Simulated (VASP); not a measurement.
# YSe in VASP: notebook, part 2 of 2

VASP 6.6.1. The steps go on from the part before.

## Step 4: Single point, PBEsol

This run uses another cell than the first one, of 21.40 Å³/atom.

The input, INCAR:

```
SYSTEM = YSe
  PREC = Accurate
  ENCUT = 520
  EDIFF = 1E-7
  ISMEAR = 0
  SIGMA = 0.05
  LREAL = .False.
  LASPH = .True.
  NELM = 100
  ALGO = Normal
  ISIF = 2
  LWAVE = .False.
  LCHARG = .False.
  GGA = PS
  NBANDS = 16
```

The input, KPOINTS:

```
Automatic mesh
0
Gamma
  10 10 10
  0 0 0
```

The input, POSCAR:

```
YSe
1.0
    3.4981358540      0.0000000000     -0.0349813585
    0.0000000000      3.4981358540      0.0000000000
   -0.0349813585      0.0000000000      3.4981358540
Y Se
1 1
Direct
    0.0000000000      0.0000000000      0.0000000000
    0.5000000000      0.5000000000      0.5000000000
```

Potentials or basis: VASP PAW PBE potentials, release 64 (Y_sv, Se).

The run is started by

```
> cat potpaw_PBE.64/Y_sv/POTCAR potpaw_PBE.64/Se/POTCAR > POTCAR
> mpirun -np 1 vasp_std > vasp.out
```

OUTCAR:

```text
SYSTEM = YSe
   PREC = Accurate
   ENCUT = 520
   EDIFF = 1E-7
   ISMEAR = 0
   LREAL = .False.
   LASPH = .True.
   NELM = 100
   ISIF = 2
   GGA = PS

 ion  position               nearest neighbor table
   1  0.000  0.000  0.000-   2 3.01   2 3.01   2 3.01   2 3.01   2 3.05   2 3.05   2 3.05   2 3.05

   2  0.500  0.500  0.500-   1 3.01   1 3.01   1 3.01   1 3.01   1 3.05   1 3.05   1 3.05   1 3.05

  LATTYP: Found a base centered orthorhombic cell.
 ALAT       =     4.8976400561
 B/A-ratio  =     1.0202020202
 C/A-ratio  =     0.7142492739

  Lattice vectors:

 A1 = (  -0.0349813585,   0.0000000000,   3.4981358540)
 A2 = (   3.4981358540,   0.0000000000,  -0.0349813585)
 A3 = (   0.0000000000,   3.4981358540,   0.0000000000)

Analysis of symmetry for initial positions (statically):
=====================================================================
 Subroutine PRICEL returns:
 Original cell was already a primitive cell.

 Routine SETGRP: Setting up the symmetry group for a
 base centered orthorhombic supercell.

 Subroutine GETGRP returns: Found  8 space group operations
 (whereof  8 operations were pure point group operations)
 out of a pool of  8 trial point group operations.

The static configuration has the point symmetry D_2h.

Analysis of symmetry for dynamics (positions and initial velocities):
=====================================================================
 Subroutine PRICEL returns:
 Original cell was already a primitive cell.

 Routine SETGRP: Setting up the symmetry group for a
 base centered orthorhombic supercell.

 Subroutine GETGRP returns: Found  8 space group operations
 (whereof  8 operations were pure point group operations)
 out of a pool of  8 trial point group operations.

The dynamic configuration has the point symmetry D_2h.

 Subroutine INISYM returns: Found  8 space group operations
 (whereof  8 operations are pure point group operations),
 and found     1 'primitive' translations

----------------------------------------------------------------------------------------

                                     Primitive cell

  volume of cell :      42.8022

  direct lattice vectors                    reciprocal lattice vectors
     3.498135854  0.000000000 -0.034981358     0.285895132  0.000000000  0.002858951
     0.000000000  3.498135854  0.000000000     0.000000000  0.285866542  0.000000000
    -0.034981358  0.000000000  3.498135854     0.002858951  0.000000000  0.285895132

  length of vectors
     3.498310756  3.498135854  3.498310756     0.285909426  0.285866542  0.285909426

  position of ions in fractional coordinates (direct lattice)
     0.000000000  0.000000000  0.000000000
     0.500000000  0.500000000  0.500000000

  ion indices of the primitive-cell ions
   primitive index   ion index
                 1           1
                 2           2

----------------------------------------------------------------------------------------

 KPOINTS: Automatic mesh

Automatic generation of k-mesh.
 Grid dimensions read from file:
 generate k-points for:   10   10   10

 Generating k-lattice:

  Cartesian coordinates                     Fractional coordinates (reciprocal lattice)
     0.028589513  0.000000000  0.000285895     0.100000000  0.000000000 -0.000000000
     0.000000000  0.028586654  0.000000000     0.000000000  0.100000000  0.000000000
     0.000285895  0.000000000  0.028589513    -0.000000000  0.000000000  0.100000000

  Length of vectors
     0.028590943  0.028586654  0.028590943

  Shift w.r.t. Gamma in fractional coordinates (k-lattice)
     0.000000000  0.000000000  0.000000000

 Subroutine IBZKPT returns following result:
 ===========================================

 Found    186 irreducible k-points:

 Following reciprocal coordinates:
            Coordinates               Weight
  0.000000  0.000000  0.000000      1.000000
  0.100000  0.000000 -0.000000      4.000000
  0.200000  0.000000 -0.000000      4.000000
  0.300000  0.000000 -0.000000      4.000000
  0.400000  0.000000 -0.000000      4.000000
  0.500000  0.000000  0.000000      2.000000
[... 16 lines left out ...]
  0.400000  0.300000 -0.000000      8.000000
  0.500000  0.300000  0.000000      4.000000
 [... further k-points ...]
   k-points           NKPTS =    186   k-points in BZ     NKDIM =    186   number of bands    NBANDS=     16
   number of dos      NEDOS =    301   number of ions     NIONS =      2
   total plane-waves  NPLWV =  21952
   dimension x,y,z NGX =    28 NGY =   28 NGZ =   28
   dimension x,y,z NGXF=    56 NGYF=   56 NGZF=   56
   ions per type =               1   1
   NGX,Y,Z   is equivalent  to a cutoff of  13.31, 13.31, 13.31 a.u.
   NGXF,Y,Z  is equivalent  to a cutoff of  26.61, 26.61, 26.61 a.u.
 SYSTEM =  YSe
   PREC   = accura    normal or accurate (medium, high low for compatibility)
   ISTART =      0    job   : 0-new  1-cont  2-samecut
   ICHARG =      2    charge: 1-file 2-atom 10-const
   ISPIN  =      1    spin polarized calculation?
   LNONCOLLINEAR =      F non collinear calculations
   LSORBIT =      F    spin-orbit coupling
   LASPH  =      T    aspherical Exc in radial PAW
   ENCUT  =  520.0 eV  38.22 Ry    6.18 a.u.   6.50  6.50  6.50*2*pi/ulx,y,z
   NELM   =    100;   NELMIN=  2; NELMDL= -5     # of ELM steps
   EDIFF  = 0.1E-06   stopping-criterion for ELM
   LREAL  =      F    real-space projection
   EDIFFG = 0.1E-05   stopping-criterion for IOM
   NSW    =      0    number of steps for IOM
   IBRION =     -1    ionic relax: 0-MD 1-quasi-New 2-CG
   NFREE  =      0    steps in history (QN), initial steepest desc. (CG)
   ISIF   =      2    stress and relaxation
   ISYM   =      2    0-nonsym 1-usesym 2-fastsym
   POTIM  = 0.5000    time-step for ionic-motion
   TEBEG  =    0.0;   TEEND  =   0.0 temperature during run
   PSTRESS=    0.0 pullay stress
   NELECT =      17.0000    total number of electrons
   NUPDOWN=      -1.0000    fix difference up-down
   EMIN   =  10.00;   EMAX   =-10.00  energy-range for DOS
   EFERMI =   0.00;   METHOD = LEGACY
   ISMEAR =     0;   SIGMA  =   0.05  broadening in eV -4-tet -1-fermi 0-gaus
   EFERMI_NEDOS =   21; number of points for ismear=-14 and -15
   IALGO  =     38    algorithm
   IMIX   =      4    mixing-type and parameters
     AMIX     =   0.40;   BMIX     =  1.00
     AMIX_MAG =   1.60;   BMIX_MAG =  1.00
  volume/ion in A,a.u.               =      21.40       144.42
  Fermi-wavevector in a.u.,A,eV,Ry     =   1.203379  2.274056 19.702869  1.448120
  Thomas-Fermi vector in A             =   2.339134
   LORBIT       =      0    0 simple, 1 ext, 2 COOP (PROOUT), +10 PAW based schemes
   GGA     = PS    functional components
   LHFCALC =     F    Hartree Fock is set to
   AEXX    =    0.0000 exact exchange contribution
   IVDW    =     0    specifies the selected vdW correction
   LEPSILON=     F    determine dielectric tensor
   LRPA    =     F    only Hartree local field effects (RPA)
 non-spin polarized calculation
 Gauss-broadening in eV      SIGMA  =   0.05
  energy-cutoff  :      520.00
  volume of cell :       42.80
 maximum number of plane-waves:      1181
 NGX is ok and might be reduce to    28
   NGX = 13   NGY = 13   NGZ = 13

 number of electron      16.9999999 magnetization

 Free energy of the ion-electron system (eV)
  ---------------------------------------------------
  ext. energy  EPLUGINS =         0.00000000
  ---------------------------------------------------
  free energy    TOTEN  =       -13.89782451 eV

  energy without entropy =      -13.89518019  energy(sigma->0) =      -13.89650235

 E-fermi :   6.1165     XC(G=0): -10.8786

 val. band max:        6.1164266486   @ k =   0.5000   0.4000   0.2000
 cond. band min:       6.1168503820   @ k =   0.5000   0.2000   0.4000
 fundamental gap:      0.0004237334
 Fermi energy:         6.1165193673

 k-point     1 :       0.0000    0.0000    0.0000
  band No.  band energies     occupation
      1     -36.7768      2.00000
      2     -16.6681      2.00000
      3     -16.6658      2.00000
      4     -16.6592      2.00000
      5      -8.6852      2.00000
      6       4.0924      2.00000
[... 8 lines left out ...]
     15      15.5025      0.00000
     16      15.5103      0.00000
[... 419 lines left out ...]
 k-point    24 :       0.5000    0.3000    0.0000
  band No.  band energies     occupation
      1     -36.7225      2.00000
      2     -17.0832      2.00000
      3     -16.8995      2.00000
      4     -16.5898      2.00000
      5      -7.4807      2.00000
      6       0.3964      2.00000
[... 8 lines left out ...]
     15      13.6657      0.00000
     16      15.1456      0.00000

 [... further k-points ...]

------------------------ aborting loop because EDIFF is reached ----------------------------------------

  FORCE on cell =-STRESS in cart. coord.  units (eV):
  Direction    XX          YY          ZZ          XY          YZ          ZX
  --------------------------------------------------------------------------------------
  -------------------------------------------------------------------------------------
  Total        0.0168844      0.0566448      0.0168844      0.0000000      0.0000000      0.1729336
  in kB        0.6320201      2.1203316      0.6320201      0.0000000      0.0000000      6.4732632
  external PRESSURE =       1.1281239 kB  Pullay stress =       0.0000000 kB

 VOLUME and BASIS-vectors are now :
 -----------------------------------------------------------------------------
  energy-cutoff  :      520.00
  volume of cell :       42.80
      direct lattice vectors                 reciprocal lattice vectors
     3.498135854  0.000000000 -0.034981358     0.285895132  0.000000000  0.002858951
     0.000000000  3.498135854  0.000000000     0.000000000  0.285866542  0.000000000
    -0.034981358  0.000000000  3.498135854     0.002858951  0.000000000  0.285895132

 POSITION                                       TOTAL-FORCE (eV/Angst)
 -----------------------------------------------------------------------------------
      0.00000      0.00000      0.00000         0.000000      0.000000      0.000000
      1.73158      1.74907      1.73158        -0.000000      0.000000      0.000000
 -----------------------------------------------------------------------------------
    total drift:                               -0.000000      0.000000      0.000000

  FREE ENERGIE OF THE ION-ELECTRON SYSTEM (eV)
  ---------------------------------------------------
  free  energy   TOTEN  =       -13.8978245063 eV

  energy  without entropy=      -13.8951801862  energy(sigma->0) =      -13.89650235
```

stdout:

```text
POSCAR found type information on POSCAR Y Se
 POSCAR found :  2 types and       2 ions
 scaLAPACK will be used
 -----------------------------------------------------------------------------
|                                                                             |
|                                                                             |
|     You enforced a specific xc type in the INCAR file but a different       |
|     I HOPE YOU KNOW WHAT YOU ARE DOING!                                     |
|                                                                             |
 -----------------------------------------------------------------------------

 LDA part: xc-table for (Slater+PW92), standard interpolation
 POSCAR, INCAR and KPOINTS ok, starting setup
 FFT: planning ... GRIDC
 FFT: planning ... GRID_SOFT
 FFT: planning ... GRID
 WAVECAR not read
 entering main loop
```

Run time: 2.3 min. Hardware: 1 thread of Intel Xeon 8259CL, shared host; peak memory 0.29 GiB.

What came out:

```
Free energy            : -13.8978 eV
Pressure               : 0.1 GPa
Band gap on the k mesh : zero (an odd number of electrons rules out a gap without spin polarisation)
```

Caveat: the PAW data sets were made with another functional, which shifts forces and pressure a little.

## Step 5: The runs side by side

```csv
cell,gap on the mesh (eV),pressure (GPa)
"a = 3.544 Å, 2 atoms, atomic positions A",none,-3.1
"a = 3.498 Å, 2 atoms, atomic positions B",none,0.2
"a = 3.498 Å, angles 90.0, 91.1, 90.0°, 2 atoms, atomic positions A",none,0.1
```

Alike in all rows: task single point; level PBEsol; potentials or basis VASP PAW PBE potentials, release 64 (Y_sv, Se); no spin polarisation; k mesh 10 × 10 × 10; cutoff (eV) 520; smearing gaussian 0.05 eV.

Caveats: the PAW data sets were made with another functional, which shifts forces and pressure a little; the cell stands under tension (at least some runs).

Absolute energies hang on the potentials; compare differences alone.

The gap in the log of VASP goes by the Fermi energy; the results here count the filled bands.